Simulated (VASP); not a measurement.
# Gap, carriers and strain in H2Pb (P-3m1)

The runs below take H2Pb at its given cell and follow the band edges through several levels. The cell is generated by rule, not measured, and may not be a known phase.

Main program and level: VASP 6.6.1; LDA; plane waves and PAW (Pb_d, H), in the first sound run; inputs show where later runs differ.

The structure was built from a prototype and need not be the compound's stable phase.

## Step 1: The starting structure

It takes space group P-3m1 (No. 164, trigonal). The conventional cell has a = 3.663 Å, b = 3.663 Å, c = 5.891 Å, α = 90.00°, β = 90.00°, γ = 120.00°. Pb has 6 H at 2.59 Å nearest. H has 3 Pb at 2.59 Å nearest. Farther neighbours are not listed.

Coordinates:

```xyz
3
Lattice="3.6628 0.0000 0.0000 -1.8314 3.1721 0.0000 0.0000 0.0000 5.8907" Properties=species:S:1:pos:R:3 pbc="T T T"
Pb    0.0000    0.0000    0.0000
H     0.0000    2.1147    1.4953
H     1.8314    1.0574    4.3953
```

## Step 2: Relaxation of the atoms

The cell is kept as given; the atoms are relaxed first, so that no residual force shifts the band edges.

Input file INCAR:

```
SYSTEM = H2Pb
PREC = Accurate
ENCUT = 400
EDIFF = 1E-06
NELM = 100
ISMEAR = 0
SIGMA = 0.02
LREAL = .FALSE.
ALGO = Normal
GGA = CA
NBANDS = 14
LORBIT = 11
LWAVE = .FALSE.
LCHARG = .FALSE.
KPAR = 4
IBRION = 2
NSW = 40
ISIF = 2
EDIFFG = -0.005
```

Input file POSCAR:

```
H2Pb
1.0
    3.6628128290      0.0000000000      0.0000000000
   -1.8314064140      3.1720889590      0.0000000000
    0.0000000000      0.0000000000      5.8906700000
Pb H
1 2
Direct
    0.0000000000      0.0000000000      0.0000000000
    0.3333333330      0.6666666670      0.2538480000
    0.6666666670      0.3333333330      0.7461520000
```

Input file KPOINTS:

```
Automatic mesh
0
Gamma
8 8 6
0 0 0
```

PAW data sets: Pb_d and H (LDA family, release 64).

Launch:

```sh
$ mpirun -np 4 vasp_std
```

The program printed:

```text
[banner, memory and clock lines left out]
running    4 mpi-ranks, on    1 nodes
 distrk:  each k-point on    1 cores,    4 groups
 distr:  one band on    1 cores,    1 groups

 POSCAR found type information on POSCAR PbH
 POSCAR found :  2 types and       3 ions
 LDA part: xc-table for (Slater(with rela. corr.)+CA(PZ))
 , standard interpolation
 POSCAR, INCAR and KPOINTS ok, starting setup
 FFT: planning ... GRIDC
 FFT: planning ... GRID_SOFT
 FFT: planning ... GRID
 WAVECAR not read
 entering main loop
       N       E                     dE             d eps       ncg     rms          rms(c)
DAV:   1     0.109454370299E+03    0.10945E+03   -0.63903E+03  1408   0.865E+02
DAV:   2    -0.212610358026E+01   -0.11158E+03   -0.10741E+03  1496   0.264E+02
DAV:   3    -0.906916627445E+01   -0.69431E+01   -0.68988E+01  1796   0.761E+01
DAV:   4    -0.924669834394E+01   -0.17753E+00   -0.17749E+00  1620   0.162E+01
DAV:   5    -0.925419465461E+01   -0.74963E-02   -0.74963E-02  1900   0.271E+00    0.337E+00
DAV:   6    -0.879536385512E+01    0.45883E+00   -0.23518E-01  2028   0.519E+00    0.106E+00
DAV:   7    -0.876304768110E+01    0.32316E-01   -0.13064E-01  1508   0.184E+00    0.374E-01
DAV:   8    -0.876275207460E+01    0.29561E-03   -0.14689E-02  1730   0.142E+00    0.117E-01
DAV:   9    -0.876273328260E+01    0.18792E-04   -0.61390E-04  1794   0.241E-01    0.448E-02
DAV:  10    -0.876275471352E+01   -0.21431E-04   -0.20427E-04  1730   0.177E-01    0.153E-02
DAV:  11    -0.876275969625E+01   -0.49827E-05   -0.62919E-06  1918   0.220E-02    0.690E-03
DAV:  12    -0.876276001227E+01   -0.31602E-06   -0.26640E-06  1616   0.261E-02
   1 F= -.87627600E+01 E0= -.87626393E+01  d E =-.876276E+01
 curvature:   0.00 expect dE= 0.000E+00 dE for cont linesearch  0.000E+00
 trial: gam= 0.00000 g(F)=  0.783E-01 g(S)=  0.000E+00 ort = 0.000E+00 (trialstep = 0.100E+01)
 search vector abs. value=  0.783E-01
 bond charge predicted
       N       E                     dE             d eps       ncg     rms          rms(c)
DAV:   1    -0.883980516517E+01   -0.77045E-01   -0.96079E-01  1400   0.461E+00    0.143E-01
DAV:   2    -0.883958377905E+01    0.22139E-03   -0.66325E-03  1514   0.419E-01    0.644E-02
DAV:   3    -0.883940148804E+01    0.18229E-03   -0.20452E-04  1720   0.832E-02    0.282E-02
DAV:   4    -0.883936562319E+01    0.35865E-04   -0.50724E-05  1514   0.472E-02    0.409E-03
DAV:   5    -0.883936624108E+01   -0.61789E-06   -0.29292E-06  1622   0.108E-02
   2 F= -.88393662E+01 E0= -.88390862E+01  d E =-.766062E-01
[...]
3 F= -.90480473E+01 E0= -.90475672E+01  d E =-.285287E+00
[...]
4 F= -.93584493E+01 E0= -.93582870E+01  d E =-.595689E+00
[...]
5 F= -.92207196E+01 E0= -.92207177E+01  d E =-.457960E+00
[...]
6 F= -.94424444E+01 E0= -.94422999E+01  d E =-.679684E+00
 curvature:  -2.26 expect dE=-0.480E-03 dE for cont linesearch -0.480E-03
 ZBRENT: interpolating
 opt :  14.3520  next Energy=    -9.443403 (dE=-0.681E+00)
 bond charge predicted
       N       E                     dE             d eps       ncg     rms          rms(c)
DAV:   1    -0.944334561595E+01   -0.90167E-03   -0.21748E-01  1412   0.244E+00    0.701E-02
DAV:   2    -0.944338779180E+01   -0.42176E-04   -0.19323E-03  1532   0.278E-01    0.401E-02
DAV:   3    -0.944333086796E+01    0.56924E-04   -0.97917E-05  1676   0.710E-02    0.642E-03
DAV:   4    -0.944333102862E+01   -0.16066E-06   -0.73935E-06  1598   0.196E-02
   7 F= -.94433310E+01 E0= -.94431882E+01  d E =-.680571E+00
 curvature:  -4.52 expect dE=-0.537E-05 dE for cont linesearch -0.537E-05
 trial: gam=-0.00388 g(F)=  0.119E-05 g(S)=  0.000E+00 ort = 0.305E-03 (trialstep = 0.367E+01)
 search vector abs. value=  0.118E-09
 reached required accuracy - stopping structural energy minimisation
```

Elapsed: 9.6 s, on 4 MPI ranks of Intel Xeon 6975P-C (Granite Rapids), shared host; peak memory 0.6 GiB.

The logs omit lines about the potential files and the build; timing stands in the text.

OUTCAR, selected parts (step 2):

```text
ion  position               nearest neighbor table
   1  0.000  0.000  0.000-
   2  0.333  0.667  0.254-
   3  0.667  0.333  0.746-

  LATTYP: Found a hexagonal cell.
 ALAT       =     3.6628128290
 C/A-ratio  =     1.6082366954

 Subroutine GETGRP returns: Found 12 space group operations
 (whereof 12 operations were pure point group operations)

The static configuration has the point symmetry D_3d.

 Found     50 irreducible k-points:

   k-points           NKPTS =     50   k-points in BZ     NKDIM =     50   number of bands    NBANDS=     14

   dimension x,y,z NGX =    24 NGY =   24 NGZ =   40
   dimension x,y,z NGXF=    48 NGYF=   48 NGZF=   80

   ENCUT  =  400.0 eV  29.40 Ry    5.42 a.u.   5.97  5.97  9.61*2*pi/ulx,y,z

   NELECT =      16.0000    total number of electrons

 k-points in reciprocal lattice and weights: Automatic mesh
   0.00000000  0.00000000  0.00000000       0.003
   0.12500000  0.00000000  0.00000000       0.016
   0.25000000  0.00000000  0.00000000       0.016
   0.37500000  0.00000000  0.00000000       0.016
   0.50000000  0.00000000  0.00000000       0.008
   0.12500000  0.12500000  0.00000000       0.016
   0.25000000  0.12500000  0.00000000       0.031
   0.37500000  0.12500000  0.00000000       0.031
   0.25000000  0.25000000  0.00000000       0.016
[...]
0.25000000  0.25000000  0.50000000       0.016
   0.37500000  0.25000000  0.50000000       0.016

 average (electrostatic) potential at core
       1 -96.1295       2 -34.7157       3 -34.7157

 E-fermi :   1.8333

 k-point     1 :       0.0000    0.0000    0.0000
  band No.  band energies     occupation
    ...
      3     -15.6852      2.00000
      4     -15.6008      2.00000
      5     -15.6008      2.00000
      6      -9.6839      2.00000
      7      -2.5231      2.00000
      8       3.1008      0.00000
      9       4.9900      0.00000
     10       5.1727      0.00000
     11       6.4788      0.00000
     12       6.4788      0.00000
    ...

 k-point     2 :       0.1250    0.0000    0.0000
  band No.  band energies     occupation
    ...
      3     -15.6596      2.00000
      4     -15.6162      2.00000
      5     -15.6037      2.00000
      6      -9.4533      2.00000
      7      -2.3110      2.00000
      8       2.3262      0.00000
      9       4.0036      0.00000
     10       4.7746      0.00000
     11       5.8649      0.00000
     12       7.4779      0.00000
    ...

 k-point     3 :       0.2500    0.0000    0.0000
  band No.  band energies     occupation
    ...
      4     -15.6140      2.00000
      5     -15.5940      2.00000
      6      -8.7593      2.00000
      7      -1.8912      2.00000
      8       0.0146      2.00000
      9       3.7226      0.00000
     10       4.6133      0.00000
     11       4.8080      0.00000
     12       7.9128      0.00000
     13       9.4663      0.00000
    ...

  Total       -0.5867385     -0.5867385     -0.4446502     -0.0000000      0.0000000      0.0000000
  in kB      -13.7350537    -13.7350537    -10.4088872     -0.0000000      0.0000000      0.0000000
  external PRESSURE =     -12.6263315 kB  Pullay stress =       0.0000000 kB

  energy-cutoff  :      400.00
  volume of cell :       68.44
      direct lattice vectors                 reciprocal lattice vectors
     3.662812829  0.000000000  0.000000000     0.273014223  0.157624835  0.000000000
    -1.831406414  3.172088959  0.000000000     0.000000000  0.315249671  0.000000000
     0.000000000  0.000000000  5.890670000     0.000000000  0.000000000  0.169759976

 POSITION                                       TOTAL-FORCE (eV/Angst)
 -----------------------------------------------------------------------------------
      0.00000      0.00000      0.00000        -0.000000      0.000000      0.000000
     -0.00000      2.11473      0.87141        -0.000000     -0.000000     -0.003509
      1.83141      1.05736      5.01926         0.000000      0.000000      0.003509
 -----------------------------------------------------------------------------------
    total drift:                                0.000000      0.000000     -0.000000

  FREE ENERGIE OF THE ION-ELECTRON SYSTEM (eV)
  ---------------------------------------------------
  free  energy   TOTEN  =        -9.4433310286 eV

  energy  without entropy=       -9.4430454617  energy(sigma->0) =       -9.44318825

 reached required accuracy - stopping structural energy minimisation

 total charge
# of ion       s       p       d       tot
------------------------------------------
    1        1.426   0.674   9.834  11.934
    2        0.457   0.006   0.000   0.463
    3        0.457   0.006   0.000   0.463
--------------------------------------------------
tot          2.340   0.687   9.834  12.860

[... 3 further parts left out ...]
```

CONTCAR:

```
H2Pb
   1.00000000000000
     3.6628128289999999    0.0000000000000000    0.0000000000000000
    -1.8314064139999999    3.1720889589999999    0.0000000000000000
     0.0000000000000000    0.0000000000000000    5.8906700000000001
  Pb              H
     1     2
Direct
     0.0000000000000000    0.0000000000000000    0.0000000000000000
     0.3333333329999988    0.6666666670000012    0.1479309263478298
     0.6666666670000012    0.3333333329999988    0.8520690736521703
```

The k-mesh is coarse for a metal. The run keeps the 12 symmetry operations of its start, so it cannot find a distortion of lower symmetry.

The steps of the relaxation:

| step | energy less that of the first step (eV) | largest force (eV/Å) |
| --- | --- | --- |
| 1 | 0.0000 | 0.9011 |
| 2 | -0.0766 | 0.8619 |
| 3 | -0.2853 | 0.7310 |
| 4 | -0.5957 | 0.4334 |
| 5 | -0.4580 | 0.6451 |
| 6 | -0.6797 | 0.0469 |
| 7 | -0.6806 | 0.0035 |

The atoms that moved most (Å):

| atom | dx | dy | dz | length |
| --- | --- | --- | --- | --- |
| H2 | 0.000 | 0.000 | -0.624 | 0.624 |
| H3 | 0.000 | 0.000 | 0.624 | 0.624 |

Final coordinates:

```xyz
3
Lattice="3.6628 0.0000 0.0000 -1.8314 3.1721 0.0000 0.0000 0.0000 5.8907" Properties=species:S:1:pos:R:3 pbc="T T T"
Pb    0.0000    0.0000    0.0000
H     0.0000    2.1147    0.8714
H     1.8314    1.0574    5.0193
```

This step gave:

| Quantity | Value |
| --- | --- |
| SCF cycles | 52 |
| electrons | 16 |
| bands | 14 |
| irreducible k-points | 50 |
| symmetry operations | 12 |
| free energy (TOTEN) | -9.443 eV |
| energy at zero smearing | -9.443 eV |
| Fermi energy | 1.833 eV |
| pressure | -1.263 GPa |
| metallic | yes |

The relaxation ends 227 meV an atom lower, with a largest force of 0.0035 eV/Å.

[end of part 1 of 3]

[Lines on the potential files, build, host, timing and source positions are cut from VASP's logs without a mark.]

[Logs are printed without paths, hosts, clocks, repeated set-up lines and the standing remarks that a program may print on its own settings, such as how far it seeks lower states.]

[Hosts, paths, dates, database ids (printed as entryN), source tags and the programs' standing remarks are cut or masked in the printed files.]

[In band tables of VASP the shares of atoms and orbitals are scaled to a sum of 1 inside the atoms' spheres.]
